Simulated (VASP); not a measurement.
# TeRh (Pm-3m) in VASP: a series of runs

TeRh is run at these levels: PBEsol; tasks: single point.

Everything below comes from runs of VASP 6.6.1. Logs are shortened: lines on timing, memory, paths and dates and some standing lists are left out, and cuts for length are marked.

### Step 1. The cell of the first run

Symmetry: Pm-3m, No. 221, cubic system. Conventional cell: a = 3.260 Å, b = 3.260 Å, c = 3.260 Å, α = 90.00°, β = 90.00°, γ = 90.00°. Rh (site symmetry m-3m) has 8 Te at 2.82 Å and 6 Rh at 3.26 Å within 3.7 Å. Te (site symmetry m-3m) has 8 Rh at 2.82 Å and 6 Te at 3.26 Å within 3.7 Å.

### Step 2. Single point, PBEsol (17.32 Å³/atom)

File INCAR:

```
ALGO = Normal ; EDIFF = 1E-6
ENCUT = 520 ; GGA = PS
ISIF = 2 ; ISMEAR = 0
LASPH = T ; LCHARG = T
LELF = T ; LREAL = F
LVHAR = T ; LWAVE = F
NBANDS = 18 ; NELM = 60
PREC = Accurate ; SIGMA = 0.05
```

File KPOINTS:

```
k-points
0
Gamma
  10 10 10
```

File POSCAR:

```
TeRh
1.0
    3.2596734702      0.0000000000      0.0000000000
    0.0000000000      3.2596734702      0.0000000000
    0.0000000000      0.0000000000      3.2596734702
Rh Te
1 1
Direct
    0.0000000000      0.0000000000      0.0000000000
    0.5000000000      0.5000000000      0.5000000000
```

Potentials or basis: VASP PAW PBE potentials, release 64 (Rh_pv, Te).

On the command line:

```sh
$ cat potpaw_PBE.64/Rh_pv/POTCAR potpaw_PBE.64/Te/POTCAR > POTCAR
$ mpirun -np 1 vasp_std > vasp.out
```

OUTCAR:

```text
EDIFF = 1E-6
   ENCUT = 520
   GGA = PS
   ISIF = 2
   ISMEAR = 0
   LASPH = T
   LREAL = F
   NELM = 60
   PREC = Accurate

 ion  position               nearest neighbor table
   1  0.000  0.000  0.000-   2 2.82   2 2.82   2 2.82   2 2.82   2 2.82   2 2.82   2 2.82   2 2.82

   2  0.500  0.500  0.500-   1 2.82   1 2.82   1 2.82   1 2.82   1 2.82   1 2.82   1 2.82   1 2.82

  LATTYP: Found a simple cubic cell.
 ALAT       =     3.2596734702

  Lattice vectors:

 A1 = (   3.2596734702,   0.0000000000,   0.0000000000)
 A2 = (   0.0000000000,   3.2596734702,   0.0000000000)
 A3 = (   0.0000000000,   0.0000000000,   3.2596734702)

Analysis of symmetry for initial positions (statically):
=====================================================================
 Subroutine PRICEL returns:
 Original cell was already a primitive cell.

 Routine SETGRP: Setting up the symmetry group for a
 simple cubic supercell.

 Subroutine GETGRP returns: Found 48 space group operations
 (whereof 48 operations were pure point group operations)
 out of a pool of 48 trial point group operations.

The static configuration has the point symmetry O_h .

Analysis of symmetry for dynamics (positions and initial velocities):
=====================================================================
 Subroutine PRICEL returns:
 Original cell was already a primitive cell.

 Routine SETGRP: Setting up the symmetry group for a
 simple cubic supercell.

 Subroutine GETGRP returns: Found 48 space group operations
 (whereof 48 operations were pure point group operations)
 out of a pool of 48 trial point group operations.

The dynamic configuration has the point symmetry O_h .

 Subroutine INISYM returns: Found 48 space group operations
 (whereof 48 operations are pure point group operations),
 and found     1 'primitive' translations

----------------------------------------------------------------------------------------

                                     Primitive cell

  volume of cell :      34.6356

  direct lattice vectors                    reciprocal lattice vectors
     3.259673470  0.000000000  0.000000000     0.306779194  0.000000000  0.000000000
     0.000000000  3.259673470  0.000000000     0.000000000  0.306779194  0.000000000
     0.000000000  0.000000000  3.259673470     0.000000000  0.000000000  0.306779194

  length of vectors
     3.259673470  3.259673470  3.259673470     0.306779194  0.306779194  0.306779194

  position of ions in fractional coordinates (direct lattice)
     0.000000000  0.000000000  0.000000000
     0.500000000  0.500000000  0.500000000

  ion indices of the primitive-cell ions
   primitive index   ion index
                 1           1
                 2           2

----------------------------------------------------------------------------------------

 KPOINTS: k-points

Automatic generation of k-mesh.
 Grid dimensions read from file:
 generate k-points for:   10   10   10

 Generating k-lattice:

  Cartesian coordinates                     Fractional coordinates (reciprocal lattice)
     0.030677919  0.000000000  0.000000000     0.100000000  0.000000000  0.000000000
     0.000000000  0.030677919  0.000000000     0.000000000  0.100000000  0.000000000
     0.000000000  0.000000000  0.030677919     0.000000000  0.000000000  0.100000000

  Length of vectors
     0.030677919  0.030677919  0.030677919

  Shift w.r.t. Gamma in fractional coordinates (k-lattice)
     0.000000000  0.000000000  0.000000000

 Subroutine IBZKPT returns following result:
 ===========================================

 Found     56 irreducible k-points:

 Following reciprocal coordinates:
            Coordinates               Weight
  0.000000  0.000000  0.000000      1.000000
  0.100000  0.000000  0.000000      6.000000
  0.200000  0.000000  0.000000      6.000000
  0.300000  0.000000  0.000000      6.000000
  0.400000  0.000000  0.000000      6.000000
  0.500000  0.000000  0.000000      3.000000
[... 16 lines left out ...]
  0.200000  0.100000  0.100000     24.000000
[... 52 lines left out ...]
      6       8.6209      2.00000
[... 10 lines left out ...]
     17      20.9681      0.00000
     18      25.9804      0.00000

 k-point     7 :       0.1000    0.1000    0.0000
  band No.  band energies     occupation
      1     -33.6803      2.00000
      2     -33.6800      2.00000
      3     -33.6743      2.00000
      4      -2.5590      2.00000
      5       8.1897      2.00000
      6       8.3302      2.00000
[... 10 lines left out ...]
     17      26.1396      0.00000
     18      26.2189      0.00000

 k-point     8 :       0.2000    0.1000    0.0000
  band No.  band energies     occupation
      1     -33.6941      2.00000
      2     -33.6787      2.00000
      3     -33.6729      2.00000
      4      -2.1849      2.00000
      5       7.2049      2.00000
      6       8.3646      2.00000
[... 10 lines left out ...]
     17      24.2587      0.00000
     18      25.7782      0.00000
[... 229 lines left out ...]
     17      23.7743      0.00000
     18      25.7083      0.00000

 k-point    20 :       0.5000    0.4000    0.0000
  band No.  band energies     occupation
      1     -33.7249      2.00000
      2     -33.7191      2.00000
      3     -33.6663      2.00000
      4       0.1273      2.00000
      5       5.8075      2.00000
      6       6.4993      2.00000
[... 10 lines left out ...]
     17      23.9616      0.00000
     18      25.7943      0.00000

 k-point    21 :       0.5000    0.5000    0.0000
  band No.  band energies     occupation
      1     -33.7243      2.00000
      2     -33.7243      2.00000
      3     -33.6659      2.00000
      4       0.2575      2.00000
      5       6.2293      2.00000
      6       6.2293      2.00000
[... 10 lines left out ...]
     17      25.5817      0.00000
     18      25.7037      0.00000

 k-point    22 :       0.1000    0.1000    0.1000
  band No.  band energies     occupation
      1     -33.6799      2.00000
      2     -33.6794      2.00000
      3     -33.6794      2.00000
      4      -2.4319      2.00000
      5       8.2176      2.00000
      6       8.2176      2.00000
[... 10 lines left out ...]
     17      24.9901      0.00000
     18      24.9901      0.00000

 k-point    23 :       0.2000    0.1000    0.1000
  band No.  band energies     occupation
      1     -33.6935      2.00000
      2     -33.6784      2.00000
      3     -33.6780      2.00000
      4      -2.0645      2.00000
      5       7.2762      2.00000
      6       8.2796      2.00000
[... 10 lines left out ...]
     17      23.4405      0.00000
     18      24.9956      0.00000

 k-point    24 :       0.3000    0.1000    0.1000
  band No.  band energies     occupation
      1     -33.7107      2.00000
      2     -33.6767      2.00000
      3     -33.6763      2.00000
      4      -1.5106      2.00000
      5       5.8229      2.00000
      6       8.3083      2.00000
[... 10 lines left out ...]
     17      24.6564      0.00000
     18      24.8362      0.00000

 [... further k-points ...]

------------------------ aborting loop because EDIFF is reached ----------------------------------------

  FORCE on cell =-STRESS in cart. coord.  units (eV):
  Direction    XX          YY          ZZ          XY          YZ          ZX
  --------------------------------------------------------------------------------------
  -------------------------------------------------------------------------------------
  Total        1.5022990      1.5022990      1.5022990     -0.0000000     -0.0000000      0.0000000
  in kB       69.4935758     69.4935758     69.4935758     -0.0000000     -0.0000000      0.0000000
  external PRESSURE =      69.4935758 kB  Pullay stress =       0.0000000 kB

 VOLUME and BASIS-vectors are now :
 -----------------------------------------------------------------------------
  energy-cutoff  :      520.00
  volume of cell :       34.64
      direct lattice vectors                 reciprocal lattice vectors
     3.259673470  0.000000000  0.000000000     0.306779194  0.000000000  0.000000000
     0.000000000  3.259673470  0.000000000     0.000000000  0.306779194  0.000000000
     0.000000000  0.000000000  3.259673470     0.000000000  0.000000000  0.306779194

 POSITION                                       TOTAL-FORCE (eV/Angst)
 -----------------------------------------------------------------------------------
      0.00000      0.00000      0.00000         0.000000      0.000000      0.000000
      1.62984      1.62984      1.62984         0.000000      0.000000      0.000000
 -----------------------------------------------------------------------------------
    total drift:                               -0.000000      0.000000      0.000000

  FREE ENERGIE OF THE ION-ELECTRON SYSTEM (eV)
  ---------------------------------------------------
  free  energy   TOTEN  =       -11.6689456471 eV

  energy  without entropy=      -11.6668829893  energy(sigma->0) =      -11.66791432
```

Wall time 16 s (1 thread of Intel Xeon Platinum 8488C (Sapphire Rapids), shared host); peak memory 0.16 GiB.

What came out:

* Free energy: -11.6689 eV
* Pressure: 6.9 GPa
* Band gap on the k mesh: zero (an odd number of electrons rules out a gap without spin polarisation)

Levels at points of the mesh, in eV from the Fermi level:
```
           k point  band 8  band 9  band 10  band 11  band 12  band 13
(0.00, 0.00, 0.00)   -1.61   -1.61    -0.85    -0.85    -0.85     4.08
(0.50, 0.00, 0.00)   -3.43   -1.56    -0.54     3.80     3.80     5.41
(0.50, 0.50, 0.00)   -2.43   -2.43    -0.73    -0.63     1.78     1.79
(0.50, 0.50, 0.50)   -0.57   -0.57     1.59     1.59     1.59     2.23
```

Caveat: the cell stands under pressure; the PAW data sets were made with another functional, which shifts forces and pressure a little; spin-orbit coupling is left out, which moves the levels of the heavy elements; an odd number of electrons without spin polarisation forces a metal; a magnetic or distorted state may lie lower.

### Step 3. Single point, PBEsol (17.68 Å³/atom)

This run uses another cell than the first one, of 17.68 Å³/atom.

File INCAR:

```
  PREC = Accurate
  ENCUT = 520
  EDIFF = 1E-6
  ISMEAR = 0
  SIGMA = 0.05
  LREAL = False
  LASPH = True
  NELM = 60
  ALGO = Normal
  ISIF = 2
  LWAVE = False
  LCHARG = True
  GGA = PS
  LELF = True
  LVHAR = True
  NBANDS = 18
```

File KPOINTS:

```
Automatic mesh
0
Gamma
  10 10 10
```

File POSCAR:

```
TeRh
1.0
    3.2821546873      0.0000000000      0.0000000000
    0.0000000000      3.2821546873      0.0000000000
    0.0000000000      0.0000000000      3.2821546873
Rh Te
1 1
Direct
    0.0000000000      0.0000000000      0.0000000000
    0.5000000000      0.5000000000      0.5000000000
```

Potentials or basis: VASP PAW PBE potentials, release 64 (Rh_pv, Te).

On the command line:

```sh
$ cat potpaw_PBE.64/Rh_pv/POTCAR potpaw_PBE.64/Te/POTCAR > POTCAR
$ mpirun -np 1 vasp_std > vasp.out
```

It took 13 s on 1 thread of Intel Xeon Platinum 8488C (Sapphire Rapids), shared host; peak memory 0.15 GiB.

It converged, with:

```
Free energy            : -11.6922 eV
Pressure               : 3.2 GPa
Band gap on the k mesh : zero (an odd number of electrons rules out a gap without spin polarisation)
```

Levels at points of the mesh, in eV from the Fermi level:
| k point | band 8 | band 9 | band 10 | band 11 | band 12 | band 13 |
| --- | --- | --- | --- | --- | --- | --- |
| (0.00, 0.00, 0.00) | -1.54 | -1.54 | -0.83 | -0.83 | -0.83 | 3.89 |
| (0.50, 0.00, 0.00) | -3.29 | -1.49 | -0.51 | 3.68 | 3.68 | 5.46 |
| (0.50, 0.50, 0.00) | -2.34 | -2.34 | -0.74 | -0.59 | 1.72 | 1.77 |
| (0.50, 0.50, 0.50) | -0.53 | -0.53 | 1.64 | 1.64 | 1.64 | 2.17 |

Caveat: the cell stands under pressure; the PAW data sets were made with another functional, which shifts forces and pressure a little; spin-orbit coupling is left out, which moves the levels of the heavy elements; an odd number of electrons without spin polarisation forces a metal; a magnetic or distorted state may lie lower.

### Step 4. Single point, PBEsol (18.13 Å³/atom)

This run uses another cell than the first one, of 18.13 Å³/atom.

File INCAR:

```
SYSTEM = TeRh
  ALGO = Normal
  EDIFF = 1E-6
  ENCUT = 520
  GGA = PS
  ISIF = 2
  ISMEAR = 0
  LASPH = .TRUE.
  LCHARG = .FALSE.
  LREAL = .FALSE.
  LWAVE = .FALSE.
  NBANDS = 18
  NELM = 60
  PREC = Accurate
  SIGMA = 0.05
```

File KPOINTS:

```
k-points
0
G
  10 10 10
  0 0 0
```

File POSCAR:

```
TeRh
1.0
    3.3100479671      0.0000000000      0.0000000000
    0.0000000000      3.3100479671      0.0000000000
    0.0000000000      0.0000000000      3.3100479671
Rh Te
1 1
Direct
    0.0000000000      0.0000000000      0.0000000000
    0.5000000000      0.5000000000      0.5000000000
```

On the command line:

```sh
$ cat potpaw_PBE.64/Rh_pv/POTCAR potpaw_PBE.64/Te/POTCAR > POTCAR
$ mpirun -np 1 vasp_std > vasp.out
```

Wall time 24 s (1 thread of Intel Xeon Platinum 8488C (Sapphire Rapids), shared host); peak memory 0.17 GiB.

The run converged. Its results:

```
Free energy            : -11.6994 eV
Pressure               : -0.8 GPa
Band gap on the k mesh : zero (an odd number of electrons rules out a gap without spin polarisation)
```

Levels at points of the mesh, in eV from the Fermi level:
```
           k point  band 6  band 7  band 8  band 9  band 10  band 11  band 12  band 13  band 14  band 15
(0.00, 0.00, 0.00)   -3.56   -1.46   -1.46   -1.46    -0.80    -0.80    -0.80     3.67     7.29     7.29
(0.50, 0.00, 0.00)   -3.47   -3.47   -3.12   -1.40    -0.46     3.54     3.54     5.53     6.04     7.69
(0.50, 0.50, 0.00)   -5.81   -3.47   -2.22   -2.22    -0.75    -0.54     1.66     1.75     9.12     9.12
(0.50, 0.50, 0.50)   -6.55   -6.55   -0.49   -0.49     1.72     1.72     1.72     2.11     2.11     2.11
```

Caveat: the PAW data sets were made with another functional, which shifts forces and pressure a little; spin-orbit coupling is left out, which moves the levels of the heavy elements; an odd number of electrons without spin polarisation forces a metal; a magnetic or distorted state may lie lower.

### Step 5. Single point, PBEsol (18.40 Å³/atom)

This run uses another cell than the first one, of 18.40 Å³/atom.

File INCAR:

```
SYSTEM = TeRh
ALGO     = Normal         ! electronic algorithm
EDIFF    = 1E-6           ! SCF threshold, eV
ENCUT    = 520            ! plane-wave cutoff, eV
GGA      = PS             ! functional
ISIF     = 2              ! what is computed and relaxed
ISMEAR   = 0              ! smearing method
LASPH    = .TRUE.         ! aspherical terms in the spheres
LCHARG   = .FALSE.        ! write CHGCAR
LREAL    = .FALSE.        ! projectors in reciprocal space
LWAVE    = .FALSE.        ! write WAVECAR
NBANDS   = 18             ! bands
NELM     = 60             ! most SCF steps
PREC     = Accurate       ! precision mode
SIGMA    = 0.05           ! smearing width, eV
```

KPOINTS is that of step 4.

File POSCAR:

```
TeRh
1.0
    3.3262157126      0.0000000000      0.0000000000
    0.0000000000      3.3262157126      0.0000000000
    0.0000000000      0.0000000000      3.3262157126
Rh Te
1 1
Direct
    0.0000000000      0.0000000000      0.0000000000
    0.5000000000      0.5000000000      0.5000000000
```

On the command line:

```sh
$ cat potpaw_PBE.64/Rh_pv/POTCAR potpaw_PBE.64/Te/POTCAR > POTCAR
$ mpirun -np 1 vasp_std > vasp.out
```

It took 21 s on 1 thread of Intel Xeon Platinum 8488C (Sapphire Rapids), shared host; peak memory 0.18 GiB.

The run converged. Its results:

```
Free energy            : -11.6932 eV
Pressure               : -3.0 GPa
Band gap on the k mesh : zero (an odd number of electrons rules out a gap without spin polarisation)
```

Levels at points of the mesh, in eV from the Fermi level:
```
           k point  band 6  band 7  band 8  band 9  band 10  band 11  band 12  band 13  band 14  band 15
(0.00, 0.00, 0.00)   -3.46   -1.41   -1.41   -1.41    -0.78    -0.78    -0.78     3.55     7.27     7.27
(0.50, 0.00, 0.00)   -3.39   -3.39   -3.03   -1.35    -0.44     3.46     3.46     5.57     5.97     7.68
(0.50, 0.50, 0.00)   -5.71   -3.37   -2.15   -2.15    -0.75    -0.51     1.62     1.75     9.11     9.11
(0.50, 0.50, 0.50)   -6.42   -6.42   -0.46   -0.46     1.76     1.76     1.76     2.07     2.07     2.07
```

Caveat: the PAW data sets were made with another functional, which shifts forces and pressure a little; spin-orbit coupling is left out, which moves the levels of the heavy elements; an odd number of electrons without spin polarisation forces a metal; a magnetic or distorted state may lie lower.

### Step 6. Single point, PBEsol (18.76 Å³/atom)

This run uses another cell than the first one, of 18.76 Å³/atom.

File INCAR:

```
PREC = Accurate
ENCUT = 520
EDIFF = 1E-6
ISMEAR = 0
SIGMA = 0.05
LREAL = F
LASPH = T
NELM = 60
ALGO = Normal
ISIF = 2
LWAVE = F
LCHARG = T
GGA = PS
LELF = T
LVHAR = T
NBANDS = 18
```

File KPOINTS:

```
regular mesh
0
Gamma
  10 10 10
```

File POSCAR:

```
TeRh
1.0
    3.3478151211      0.0000000000      0.0000000000
    0.0000000000      3.3478151211      0.0000000000
    0.0000000000      0.0000000000      3.3478151211
Rh Te
1 1
Direct
    0.0000000000      0.0000000000      0.0000000000
    0.5000000000      0.5000000000      0.5000000000
```

Potentials or basis: VASP PAW PBE potentials, release 64 (Rh_pv, Te).

On the command line:

```sh
$ cat potpaw_PBE.64/Rh_pv/POTCAR potpaw_PBE.64/Te/POTCAR > POTCAR
$ mpirun -np 1 vasp_std > vasp.out
```

It took 23 s on 1 thread of Intel Xeon Platinum 8488C (Sapphire Rapids), shared host; peak memory 0.18 GiB.

It converged, with:

```yaml
Free_energy: -11.6742 eV
Pressure: -5.6 GPa
Band_gap_on_the_k_mesh: zero (an odd number of electrons rules out a gap without spin polarisation)
```

Levels at points of the mesh, in eV from the Fermi level:
```tsv
k point	band 7	band 8	band 9	band 10	band 11	band 12	band 13	band 14
(0.00, 0.00, 0.00)	-1.34	-1.34	-1.34	-0.75	-0.75	-0.75	3.39	7.24
(0.50, 0.00, 0.00)	-3.28	-2.90	-1.29	-0.41	3.36	3.36	5.63	5.87
(0.50, 0.50, 0.00)	-3.25	-2.06	-2.06	-0.75	-0.48	1.58	1.74	9.09
(0.50, 0.50, 0.50)	-6.25	-0.43	-0.43	1.82	1.82	1.82	2.03	2.03
```

Caveat: the cell stands under tension; the PAW data sets were made with another functional, which shifts forces and pressure a little; spin-orbit coupling is left out, which moves the levels of the heavy elements; an odd number of electrons without spin polarisation forces a metal; a magnetic or distorted state may lie lower.

### Step 7. Summary

```tsv
cell	gap on the mesh (eV)	pressure (GPa)
a = 3.260 Å, 2 atoms	none	6.9
a = 3.282 Å, 2 atoms	none	3.2
a = 3.310 Å, 2 atoms	none	-0.8
a = 3.326 Å, 2 atoms	none	-3.0
a = 3.348 Å, 2 atoms	none	-5.6
```

Alike in all rows: task single point; level PBEsol; potentials or basis VASP PAW PBE potentials, release 64 (Rh_pv, Te); no spin polarisation; k mesh 10 × 10 × 10; cutoff (eV) 520; smearing gaussian 0.05 eV.

Caveats: the PAW data sets were made with another functional, which shifts forces and pressure a little; spin-orbit coupling is left out, which moves the levels of the heavy elements; an odd number of electrons without spin polarisation forces a metal; a magnetic or distorted state may lie lower; the cell stands under pressure (at least some runs); the cell stands under tension (at least some runs).

Total energies depend on the potentials used, so only differences within one code and one set of settings carry meaning.
